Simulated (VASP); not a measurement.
All values below come from LDA (Ceperley-Alder, Perdew-Zunger), VASP's LDA PAW potentials (set 64) (plane waves; VASP).

VASP input:

POSCAR:
```
MgSe
4.1667990
  1.0000001135   0.0000000000   0.0000000000
 -0.5000000567   0.8660254418   0.0000000000
  0.0000000000   0.0000000000   1.6124688323
Mg Se
2 2
Direct
  0.6666670000   0.3333330000   0.4982498148
  0.3333330000   0.6666670000   0.9982498148
  0.6666670000   0.3333330000   0.8767501852
  0.3333330000   0.6666670000   0.3767501852
```

INCAR:
```
! general
SYSTEM  = MgSe
PREC    = Accurate
ENCUT   = 400   ! plane-wave cut-off (eV)
LREAL   = F
LASPH   = T   ! aspherical one-centre terms
NBANDS  = 36

! electronic loop
EDIFF   = 1E-7   ! SCF stop (eV)
NELM    = 100   ! most electronic steps
ALGO    = Normal   ! blocked Davidson
LMAXMIX = 4

! smearing
ISMEAR  = 0
SIGMA   = 0.01

! output
LWAVE   = F
LCHARG  = F
NEDOS   = 1001   ! DOS grid

! other
LOPTICS = T
CSHIFT  = 0.1
```

**KPOINTS**
```
Automatic mesh
0
Gamma
8 8 4
0 0 0
```

POTCAR, in this order: Mg Se (LDA.64 set). Program: vasp_std.

The dielectric response may not be converged in the k-mesh; for small gaps it tends to come out too large.

Predict the energy per atom (σ→0).

```json
{
 "energy per atom (σ→0)": "-4.241 eV/atom"
}
```

File OSZICAR:
```
...
DAV:   8    -0.169651732016E+02    0.28638E-02   -0.16239E-02  2364   0.375E-01    0.661E-01
DAV:   9    -0.169630315448E+02    0.21417E-02   -0.12405E-03  2400   0.132E-01    0.179E-01
DAV:  10    -0.169630477163E+02   -0.16172E-04   -0.47718E-04  2564   0.550E-02    0.344E-02
DAV:  11    -0.169630479411E+02   -0.22473E-06   -0.47133E-06  2540   0.586E-03    0.210E-02
DAV:  12    -0.169630474905E+02    0.45060E-06   -0.25855E-06  2408   0.477E-03    0.801E-03
DAV:  13    -0.169630474506E+02    0.39853E-07   -0.16750E-07  2564   0.113E-03
   1 F= -.16963047E+02 E0= -.16963047E+02  d E =-.203556E-21
 imaginary and real dielectric function
```

The structure comes from a computed database's MgSe entry (P6_3mc); how it stands against other phases isn't given here. It was relaxed first.
